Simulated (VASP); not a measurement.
A (001) film of BAs (zinc blende) is held to a substrate: the a axis is strained and b keeps its length, while the normal axis and the ions relax (no surfaces; a periodic cell). The a and b axes lie along face diagonals of the conventional cubic cell. Zinc blende is cubic; the relaxation in this tetragonal cell left c/a slightly off the cubic ratio, a numerical artefact, so the space group below is that of the cell as computed. The unstrained cell:

Space group I-4m2 (No. 119); a = b = 3.381 Å, c = 4.773 Å, α = β = γ = 90.00°

| atom | site | symmetry | x | y | z |
|---|---|---|---|---|---|
| B | 2a | -4m2 | 0.0000 | 0.0000 | 0.0000 |
| As | 2d | -4m2 | 0.5000 | 0.0000 | 0.2500 |

Calculation: PBEsol GGA, VASP's PBE PAW potentials (set 64) (plane waves; VASP 6.6.1). The films relaxed at 620 eV, and energies and bands are at 520 eV on a 7×7×5 Γ-centred mesh. The normal strain counts from the bulk cell relaxed at the lower cut-off; gaps come from mesh and path in this cell's own zone, into which the crystal's zone is folded, and 0.00 means none. mBJ runs use the same cells.

| strain along a (%) | strain along the normal (%) | E over the lowest row (meV/atom) | gap, PBEsol (eV) | gap, mBJ (eV) | gap, mBJ with SOC (eV) |
|---|---|---|---|---|---|
| -2 | (withheld) | (withheld) | (withheld) | (withheld) | (withheld) |
| -1 | +0.33 | 0.0 | 0.98 | 1.65 | 1.61 |
| +1 | -0.27 | 0.2 | 0.94 | 1.61 | 1.57 |
| +2 | (withheld) | (withheld) | (withheld) | (withheld) | (withheld) |

Q: Some entries are withheld; supply them.

A: 
- -2, strain along the normal (%): +0.55
- -2, E over the lowest row (meV/atom): 4.0
- -2, gap, PBEsol (eV): 0.86
- -2, gap, mBJ (eV): 1.53
- -2, gap, mBJ with SOC (eV): 1.50
- +2, strain along the normal (%): -0.50
- +2, E over the lowest row (meV/atom): 3.9
- +2, gap, PBEsol (eV): 0.82
- +2, gap, mBJ (eV): 1.50
- +2, gap, mBJ with SOC (eV): 1.46

Runs of the series that failed, ran out of time, didn't relax or are held back are left out.

The compound is BAs in the zinc blende structure.
